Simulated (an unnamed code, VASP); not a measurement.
# HfTe2 (1T-HfTe2 bilayer, AA) in two plane-wave programs, part 2 of 2

Aim: how closely do two programs agree when they are given the same cell, functional and k mesh? The structure shown is the end of the unnamed-code relaxation below.

VASP 6.6.1 and the unnamed code.

So far: Set-up; the unnamed code: relaxation, PBE with D3(BJ); VASP: single point, PBE with D3(BJ).

### 3. VASP: single point, PBE with D3(BJ) (continued)

Level of this step: PBE with D3(BJ); plane waves and PAW (Te, Hf_pv) (VASP).

Numbers of over 12 decimals in the logs are rounded to 6 here.

From OUTCAR (step 3):

```text
ion  position               nearest neighbor table
   1  0.667  0.333  0.403-   5 2.88   5 2.88   5 2.88
   2  0.333  0.667  0.471-   5 2.87   5 2.87   5 2.87
   3  0.667  0.333  0.529-   6 2.87   6 2.87   6 2.87
   4  0.333  0.667  0.597-   6 2.88   6 2.88   6 2.88
   5  0.000  0.000  0.437-   2 2.87   2 2.87   2 2.87   1 2.88   1 2.88   1 2.88
   6  0.000  0.000  0.563-   3 2.87   3 2.87   3 2.87   4 2.88   4 2.88   4 2.88

  LATTYP: Found a hexagonal cell.
 ALAT       =     3.8957290558
 C/A-ratio  =    13.5497859072

 Subroutine GETGRP returns: Found 12 space group operations
 (whereof 12 operations were pure point group operations)

The static configuration has the point symmetry D_3d.

 Found     19 irreducible k-points:

   k-points           NKPTS =     19   k-points in BZ     NKDIM =     19   number of bands    NBANDS=     28

   dimension x,y,z NGX =    28 NGY =   28 NGZ =  350
   dimension x,y,z NGXF=    56 NGYF=   56 NGZF=  700

   ENCUT  =  400.0 eV  29.40 Ry    5.42 a.u.   6.35  6.35 86.08*2*pi/ulx,y,z

   NELECT =      44.0000    total number of electrons

 k-points in reciprocal lattice and weights: Automatic mesh
   0.00000000  0.00000000  0.00000000       0.007
   0.08333333 -0.00000000  0.00000000       0.042
   0.16666667 -0.00000000  0.00000000       0.042
   0.25000000 -0.00000000  0.00000000       0.042
   0.33333333  0.00000000  0.00000000       0.042
   0.41666667 -0.00000000  0.00000000       0.042
   0.50000000 -0.00000000  0.00000000       0.021
   0.08333333  0.08333333  0.00000000       0.042
   0.16666667  0.08333333  0.00000000       0.083
[...]
0.33333333  0.25000000  0.00000000       0.083
   0.33333333  0.33333333  0.00000000       0.014

 dipolmoment           0.000000      0.000000     -0.000000 electrons x Angstroem

 average (electrostatic) potential at core
       1 -96.0739       2 -96.2068       3 -96.2068       4 -96.0739       5 -45.3953
       6 -45.3953

 E-fermi :  -2.0866

 k-point     1 :       0.0000    0.0000    0.0000
  band No.  band energies     occupation
    ...
     14      -4.0490      2.00000
     15      -4.0490      2.00000
     16      -3.9975      2.00000
     17      -3.9975      2.00000
     18      -2.8283      2.00000
     19      -1.7094      0.00106
     20      -1.7094      0.00106
     21      -1.5429      0.00004
     22      -1.5429      0.00004
     23      -1.2443      0.00000
    ...

 k-point     2 :       0.0833   -0.0000    0.0000
  band No.  band energies     occupation
    ...
     17      -3.6522      2.00000
     18      -2.7962      2.00000
     19      -2.4995      1.99948
     20      -2.3797      1.99433
     21      -2.1029      1.16107
     22      -1.9459      0.11318
     23      -1.2392      0.00000
     24      -1.0691      0.00000
     25      -0.7317      0.00000
     26      -0.7039      0.00000
    ...

 k-point     3 :       0.1667   -0.0000    0.0000
  band No.  band energies     occupation
    ...
     18      -3.5962      2.00000
     19      -3.4293      2.00000
     20      -2.6981      1.99999
     21      -2.6036      1.99994
     22      -2.4344      1.99810
     23      -1.4338      0.00000
     24      -1.2959      0.00000
     25      -0.4433      0.00000
     26      -0.2531      0.00000
     27      -0.1821      0.00000
    ...

 Edisp (eV)   -2.25372

  Total      -0.21680    -0.21680    -0.23227    -0.00000    -0.00000     0.00000
  in kB      -0.50065    -0.50065    -0.53638    -0.00000    -0.00000     0.00000
  external pressure =       -0.51 kB  Pullay stress =        0.00 kB

  energy-cutoff  :      400.00
  volume of cell :      693.79
      direct lattice vectors                 reciprocal lattice vectors
     3.895729056  0.000000000  0.000000000     0.256691363  0.148200827  0.000000000
    -1.947864528  3.373800329  0.000000000     0.000000000  0.296401655  0.000000000
     0.000000000  0.000000000 52.786294659     0.000000000  0.000000000  0.018944311

 POSITION                                       TOTAL-FORCE (eV/Angst)
 -----------------------------------------------------------------------------------
      1.94786      1.12460     21.28486        -0.000000     -0.000000      0.025315
     -0.00000      2.24920     24.87499        -0.000000     -0.000000     -0.020976
      1.94786      1.12460     27.91131         0.000000      0.000000      0.020976
     -0.00000      2.24920     31.50144        -0.000000      0.000000     -0.025315
      0.00000      0.00000     23.08588         0.000000      0.000000     -0.000062
      0.00000      0.00000     29.70042         0.000000     -0.000000      0.000062
 -----------------------------------------------------------------------------------
    total drift:                               -0.000000     -0.000000     -0.000000

  FREE ENERGIE OF THE ION-ELECTRON SYSTEM (eV)
  ---------------------------------------------------
  free  energy   TOTEN  =       -39.5395085641 eV

  energy  without entropy=      -39.5268556118  energy(sigma->0) =      -39.53318209

 vacuum level on the upper side and lower side of the slab         2.658         2.658

 total charge
# of ion       s       p       d       tot
------------------------------------------
    1        1.375   2.046   0.033   3.453
    2        1.375   2.044   0.037   3.457
    3        1.375   2.044   0.037   3.457
    4        1.375   2.046   0.033   3.453
    5        0.301   6.407   1.471   8.179
    6        0.301   6.407   1.471   8.179
--------------------------------------------------
tot          6.102  20.994   3.082  30.178

[... 3 further parts left out ...]
```

Harder data sets than Hf_pv exist (the GW ones), and pressures, volumes and forces can shift noticeably with them.

### 4. Side by side

Known differences besides the potentials themselves: the unnamed code cuts the interaction across the vacuum, VASP repeats the sheet with a dipole correction (LDIPOL); the data sets hold 116 valence electrons in the unnamed code (on its default PAW (the set named soft_2) files) and 44 in VASP; the cutoff is 420 eV in the unnamed code and 400 eV in VASP. Total energies have different zeros and are not compared.

The largest component of a force difference here is 23 meV/Å. Where the cell holds vacuum, a pressure given here is an average over it and none of the material.

### 5. Summary of results

| Item | Value |
| --- | --- |
| r.m.s. force difference (single point, PBE with D3(BJ)) | 10 meV/Å |

**Reading.** The r.m.s. force difference is 10 meV/Å (single point, PBE with D3(BJ)), within the 12 meV/Å picked in this series as the mark of a large difference. The data sets hold unlike numbers of valence electrons (116 in the unnamed code and 44 in VASP), so part of the differences may come from the potentials. How closely two codes agree says nothing of how well the functional describes the real material.

Measured cost of the runs behind these results (HfTe2, 6 atoms, k-mesh 12×12×1), on shared hosts:

| program | run | level | cutoff | hardware | wall time |
| --- | --- | --- | --- | --- | --- |
| VASP | SCF | PBE+D3(BJ) | 400 eV | 2 MPI ranks of Intel Xeon Platinum 8259CL at 2.50GHz (Skylake/Cascade Lake) | not given |
| unnamed code | cell relaxation | PBE-D3(BJ) | 420 eV | 8 threads of Arm Neoverse V2 | 66 s |

[Lines on the potential files, build, host, timing and source positions are cut from VASP's logs without a mark.]

[Logs are printed without paths, hosts, clocks, repeated set-up lines and the standing remarks that a program may print on its own settings, such as how far it seeks lower states.]

[Hosts, paths, dates, database ids (printed as entryN), source tags and the programs' standing remarks are cut or masked in the printed files.]

[VASP runs that did not converge can be left out without a line of their own.]
